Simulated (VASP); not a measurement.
# Si4I in VASP: work function with PBE

Aim: the work function of Si4I with PBE.

Everything below comes from runs of VASP 6.6.1. Logs are shortened: lines on timing, memory, paths and dates and some standing lists are left out, and cuts for length are marked.

### 1 The slab as given

The cell holds a slab with vacuum, 10 atoms: a = 3.867 Å, b = 3.867 Å, c = 29.181 Å, α = 90.00°, β = 90.00°, γ = 120.00°.

The cell was built by a generator and needn't be a form met in nature.

### 2 Work function, PBE

File INCAR:

```
PREC = Accurate
ENCUT = 520
EDIFF = 1E-6
ISMEAR = 0
SIGMA = 0.03
LREAL = F
LASPH = T
NELM = 60
ALGO = Fast
ISIF = 2
LWAVE = F
LCHARG = T
LDIPOL = T
IDIPOL = 3
DIPOL = 0.5 0.5 0.500
GGA = PE
LVHAR = T
LVACPOTAV = T
KPAR = 4
```

File KPOINTS:

```
Automatic mesh
0
Gamma
  8 8 1
```

File POSCAR:

```
Si4I                                    
1.0
    3.8668983000      0.0000000000      0.0000000000
   -1.9334491000      3.3488322000      0.0000000000
    0.0000000000      0.0000000000     29.1812019600
  Si              I             
     8     2
Direct
     1.0000000000000000    0.0000000000000000    0.3247985729118097
     0.6666669999999968    0.3333330000000032    0.3511583362669478
     0.6666669999999968    0.3333330000000032    0.4323817669457462
     0.3333330000000032    0.6666669999999968    0.4594393322523700
     0.3333330000000032    0.6666669999999968    0.5405641177476312
     0.0000000000000000    0.0000000000000000    0.5676216730542540
     0.0000000000000000    0.0000000000000000    0.6488416637330522
     0.6666669999999968    0.3333330000000032    0.6752014270881903
     0.6666669999999968    0.3333330000000032    0.7596336654029138
     0.0000000000000000    1.0000000000000000    0.2403663345970863
```

Potentials or basis: VASP PAW PBE potentials, release 64 (Si, I).

Run with:

```console
> cat potpaw_PBE.64/Si/POTCAR potpaw_PBE.64/I/POTCAR > POTCAR
> mpirun -np 4 vasp_std > vasp.out
```

OUTCAR:

```text
PREC = Accurate
   ENCUT = 520
   EDIFF = 1E-6
   ISMEAR = 0
   LREAL = F
   LASPH = T
   NELM = 60
   ISIF = 2
   GGA = PE

 ion  position               nearest neighbor table
   1  0.000  0.000  0.325-   2 2.36   2 2.36   2 2.36  10 2.46
   2  0.667  0.333  0.351-   1 2.36   1 2.36   1 2.36   3 2.37
   3  0.667  0.333  0.432-   4 2.37   4 2.37   4 2.37   2 2.37
   4  0.333  0.667  0.459-   5 2.37   3 2.37   3 2.37   3 2.37
   5  0.333  0.667  0.541-   4 2.37   6 2.37   6 2.37   6 2.37
   6  0.000  0.000  0.568-   5 2.37   5 2.37   5 2.37   7 2.37
   7  0.000  0.000  0.649-   8 2.36   8 2.36   8 2.36   6 2.37
   8  0.667  0.333  0.675-   7 2.36   7 2.36   7 2.36   9 2.46
   9  0.667  0.333  0.760-   8 2.46
  10  0.000  0.000  0.240-   1 2.46

  LATTYP: Found a hexagonal cell.
 ALAT       =     3.8668983000
 C/A-ratio  =     7.5464105068

  Lattice vectors:

 A1 = (   3.8668983000,   0.0000000000,   0.0000000000)
 A2 = (  -1.9334491000,   3.3488322000,   0.0000000000)
 A3 = (   0.0000000000,   0.0000000000,  29.1812019600)

Analysis of symmetry for initial positions (statically):
=====================================================================
 Subroutine PRICEL returns:
 Original cell was already a primitive cell.

 Routine SETGRP: Setting up the symmetry group for a
 hexagonal supercell.

 Subroutine GETGRP returns: Found 12 space group operations
 (whereof  6 operations were pure point group operations)
 out of a pool of 24 trial point group operations.

The static configuration has the point symmetry C_3v.
 The point group associated with its full space group is D_3d.

Analysis of symmetry for dynamics (positions and initial velocities):
=====================================================================
 Subroutine PRICEL returns:
 Original cell was already a primitive cell.

 Routine SETGRP: Setting up the symmetry group for a
 hexagonal supercell.

 Subroutine GETGRP returns: Found 12 space group operations
 (whereof  6 operations were pure point group operations)
 out of a pool of 24 trial point group operations.

The dynamic configuration has the point symmetry C_3v.
 The point group associated with its full space group is D_3d.

 Subroutine INISYM returns: Found 12 space group operations
 (whereof  6 operations are pure point group operations),
 and found     1 'primitive' translations

----------------------------------------------------------------------------------------

                                     Primitive cell

  volume of cell :     377.8847

  direct lattice vectors                    reciprocal lattice vectors
     3.866898300  0.000000000  0.000000000     0.258605198  0.149305775  0.000000000
    -1.933449100  3.348832200  0.000000000     0.000000000  0.298611558  0.000000000
     0.000000000  0.000000000 29.181201960     0.000000000  0.000000000  0.034268636

  length of vectors
     3.866898300  3.866898308 29.181201960     0.298611558  0.298611558  0.034268636

  position of ions in fractional coordinates (direct lattice)
     0.000000000  0.000000000  0.324798573
     0.666667000  0.333333000  0.351158336
     0.666667000  0.333333000  0.432381767
     0.333333000  0.666667000  0.459439332
     0.333333000  0.666667000  0.540564118
     0.000000000  0.000000000  0.567621673
     0.000000000  0.000000000  0.648841664
     0.666667000  0.333333000  0.675201427
     0.666667000  0.333333000  0.759633665
     0.000000000  0.000000000  0.240366335

  ion indices of the primitive-cell ions
   primitive index   ion index
                 1           1
                 2           2
                 3           3
                 4           4
                 5           5
                 6           6
                 7           7
                 8           8
                 9           9
                10          10

----------------------------------------------------------------------------------------

 KPOINTS: Automatic mesh

Automatic generation of k-mesh.
 Grid dimensions read from file:
 generate k-points for:    8    8    1

 Generating k-lattice:

  Cartesian coordinates                     Fractional coordinates (reciprocal lattice)
     0.032325650  0.018663222  0.000000000     0.125000000 -0.000000000  0.000000000
     0.000000000  0.037326445  0.000000000     0.000000000  0.125000000  0.000000000
     0.000000000  0.000000000  0.034268636     0.000000000  0.000000000  1.000000000

  Length of vectors
     0.037326445  0.037326445  0.034268636

  Shift w.r.t. Gamma in fractional coordinates (k-lattice)
     0.000000000  0.000000000  0.000000000

 Subroutine IBZKPT returns following result:
 ===========================================

 Found     10 irreducible k-points:

 Following reciprocal coordinates:
            Coordinates               Weight
  0.000000  0.000000  0.000000      1.000000
  0.125000  0.000000  0.000000      6.000000
  0.250000  0.000000  0.000000      6.000000
  0.375000  0.000000  0.000000      6.000000
  0.500000  0.000000  0.000000      3.000000
  0.125000  0.125000  0.000000      6.000000
  0.250000  0.125000  0.000000     12.000000
  0.375000  0.125000  0.000000     12.000000
  0.250000  0.250000  0.000000      6.000000
  0.375000  0.250000  0.000000      6.000000
   k-points           NKPTS =     10   k-points in BZ     NKDIM =     10   number of bands    NBANDS=     29
   number of dos      NEDOS =    301   number of ions     NIONS =     10
   total plane-waves  NPLWV = 201600
   dimension x,y,z NGX =    30 NGY =   30 NGZ =  224
   dimension x,y,z NGXF=    60 NGYF=   60 NGZF=  448
   ions per type =               8   2
   NGX,Y,Z   is equivalent  to a cutoff of  12.90, 12.90, 12.76 a.u.
   NGXF,Y,Z  is equivalent  to a cutoff of  25.80, 25.80, 25.52 a.u.
 SYSTEM =  unknown system
   PREC   = accura    normal or accurate (medium, high low for compatibility)
   ISTART =      0    job   : 0-new  1-cont  2-samecut
   ICHARG =      2    charge: 1-file 2-atom 10-const
   ISPIN  =      1    spin polarized calculation?
   LNONCOLLINEAR =      F non collinear calculations
   LSORBIT =      F    spin-orbit coupling
   LASPH  =      T    aspherical Exc in radial PAW
   ENCUT  =  520.0 eV  38.22 Ry    6.18 a.u.   7.19  7.19 54.26*2*pi/ulx,y,z
   NELM   =     60;   NELMIN=  2; NELMDL= -5     # of ELM steps
   EDIFF  = 0.1E-05   stopping-criterion for ELM
   LREAL  =      F    real-space projection
   EDIFFG = 0.1E-04   stopping-criterion for IOM
   NSW    =      0    number of steps for IOM
   IBRION =     -1    ionic relax: 0-MD 1-quasi-New 2-CG
   NFREE  =      0    steps in history (QN), initial steepest desc. (CG)
   ISIF   =      2    stress and relaxation
   ISYM   =      2    0-nonsym 1-usesym 2-fastsym
   POTIM  = 0.5000    time-step for ionic-motion
   TEBEG  =    0.0;   TEEND  =   0.0 temperature during run
   PSTRESS=    0.0 pullay stress
   NELECT =      46.0000    total number of electrons
   NUPDOWN=      -1.0000    fix difference up-down
   EMIN   =  10.00;   EMAX   =-10.00  energy-range for DOS
   EFERMI =   0.00;   METHOD = LEGACY
   ISMEAR =     0;   SIGMA  =   0.03  broadening in eV -4-tet -1-fermi 0-gaus
   EFERMI_NEDOS =   21; number of points for ismear=-14 and -15
   IALGO  =     68    algorithm
   IMIX   =      4    mixing-type and parameters
     AMIX     =   0.40;   BMIX     =  1.00
     AMIX_MAG =   1.60;   BMIX_MAG =  1.00
  volume/ion in A,a.u.               =      37.79       255.01
  Fermi-wavevector in a.u.,A,eV,Ry     =   0.811349  1.533227  8.956540  0.658287
  Thomas-Fermi vector in A             =   1.920692
   LORBIT       =      0    0 simple, 1 ext, 2 COOP (PROOUT), +10 PAW based schemes
   GGA     = PE    functional components
   LHFCALC =     F    Hartree Fock is set to
   AEXX    =    0.0000 exact exchange contribution
   IVDW    =     0    specifies the selected vdW correction
   LEPSILON=     F    determine dielectric tensor
   LRPA    =     F    only Hartree local field effects (RPA)
 non-spin polarized calculation
 RMM-DIIS sequential band-by-band and
 Gauss-broadening in eV      SIGMA  =   0.03
  energy-cutoff  :      520.00
  volume of cell :      377.88
 maximum number of plane-waves:     10215
 NGX is ok and might be reduce to    30
   NGX = 15   NGY = 15   NGZ =109

 number of electron      46.0000002 magnetization

 dipolmoment           0.000000      0.000000     -0.000850 electrons x Angstroem

 Free energy of the ion-electron system (eV)
  ---------------------------------------------------
  ext. energy  EPLUGINS =         0.00000000
  ---------------------------------------------------
  free energy    TOTEN  =       -46.76775827 eV

  energy without entropy =      -46.76775827  energy(sigma->0) =      -46.76775827

 E-fermi :   1.9701     XC(G=0):  -6.0591

 val. band max:        1.7963941778   @ k =   0.0000   0.0000   0.0000
 cond. band min:       2.2088853318   @ k =   0.5000   0.0000   0.0000
 fundamental gap:      0.4124911540
 Fermi energy:         1.9701259702

 k-point     1 :       0.0000    0.0000    0.0000
  band No.  band energies     occupation
      1     -11.5966      2.00000
      2     -11.5847      2.00000
      3     -10.2687      2.00000
      4      -9.7243      2.00000
      5      -9.0056      2.00000
      6      -8.3980      2.00000
[... 21 lines left out ...]
     28       4.0695      0.00000
     29       4.1984      0.00000

 k-point     2 :       0.1250    0.0000    0.0000
  band No.  band energies     occupation
      1     -11.5010      2.00000
      2     -11.4891      2.00000
      3     -10.0948      2.00000
      4      -9.5573      2.00000
      5      -8.8409      2.00000
      6      -8.2262      2.00000
[... 248 lines left out ...]
 k-point    10 :       0.3750    0.2500    0.0000
  band No.  band energies     occupation
      1     -10.7695      2.00000
      2     -10.7577      2.00000
      3      -7.6061      2.00000
      4      -7.4096      2.00000
      5      -7.0883      2.00000
      6      -6.2405      2.00000
[... 21 lines left out ...]
     28       4.5333      0.00000
     29       5.3818      0.00000

------------------------ aborting loop because EDIFF is reached ----------------------------------------

  FORCE on cell =-STRESS in cart. coord.  units (eV):
  Direction    XX          YY          ZZ          XY          YZ          ZX
  --------------------------------------------------------------------------------------
  -------------------------------------------------------------------------------------
  Total        3.7054230      3.7054231     -0.0512863      0.0000001      0.0000000     -0.0000000
  in kB       15.7104660     15.7104664     -0.2174465      0.0000002      0.0000000     -0.0000000
  external PRESSURE =      10.4011620 kB  Pullay stress =       0.0000000 kB

 VOLUME and BASIS-vectors are now :
 -----------------------------------------------------------------------------
  energy-cutoff  :      520.00
  volume of cell :      377.88
      direct lattice vectors                 reciprocal lattice vectors
     3.866898300  0.000000000  0.000000000     0.258605198  0.149305775  0.000000000
    -1.933449100  3.348832200  0.000000000     0.000000000  0.298611558  0.000000000
     0.000000000  0.000000000 29.181201960     0.000000000  0.000000000  0.034268636

 POSITION                                       TOTAL-FORCE (eV/Angst)
 -----------------------------------------------------------------------------------
      0.00000      0.00000      9.47801         0.000000      0.000000      0.005967
      1.93345      1.11628     10.24722        -0.000000      0.000000      0.002790
      1.93345      1.11628     12.61742        -0.000000      0.000000     -0.004898
     -0.00000      2.23256     13.40699         0.000000      0.000000     -0.000477
     -0.00000      2.23256     15.77431        -0.000000      0.000000      0.000477
      0.00000      0.00000     16.56388         0.000000     -0.000000      0.004898
      0.00000      0.00000     18.93398         0.000000      0.000000     -0.002790
      1.93345      1.11628     19.70319        -0.000000     -0.000000     -0.005967
      1.93345      1.11628     22.16702         0.000000     -0.000000      0.002077
      0.00000      0.00000      7.01418        -0.000000      0.000000     -0.002077
 -----------------------------------------------------------------------------------
    total drift:                               -0.001156      0.000668     -0.039932

  FREE ENERGIE OF THE ION-ELECTRON SYSTEM (eV)
  ---------------------------------------------------
  free  energy   TOTEN  =       -46.7677582713 eV

  energy  without entropy=      -46.7677582713  energy(sigma->0) =      -46.76775827

 vacuum level on the upper side and lower side of the slab         6.278         6.290
```

Wall time 61 s (4 MPI ranks of Intel Xeon 6975P-C (Granite Rapids), shared host); peak memory 0.51 GiB.

What came out:

| Property | Result |
| --- | --- |
| Free energy | -46.7678 eV |
| Largest force | 0.006 eV/Å |
| Band gap on the k mesh | 0.41 eV, indirect (least direct gap 1.08 eV) |
| Ionisation potential of the upper face | 4.48 eV |

Forces in eV/Å, atoms in the order of the input:
```
Si   0.000  0.000  0.006
Si   0.000  0.000  0.003
Si   0.000  0.000 -0.005
Si   0.000  0.000  0.000
Si   0.000  0.000  0.000
Si   0.000  0.000  0.005
Si   0.000  0.000 -0.003
Si   0.000  0.000 -0.006
I    0.000  0.000  0.002
I    0.000  0.000 -0.002
```

Levels at points of the mesh, in eV from the valence-band top:
```
           k point  band 19  band 20  band 21  band 22  band 23  band 24  band 25  band 26  band 27  band 28
(0.00, 0.00, 0.00)    -0.81    -0.07    -0.07     0.00     0.00     1.08     1.25     1.62     1.73     2.27
(0.50, 0.00, 0.00)    -2.52    -2.10    -1.99    -0.90    -0.86     0.41     0.72     0.85     1.32     1.34
```

Caveat: spin-orbit coupling is left out, which moves the levels of the heavy elements.
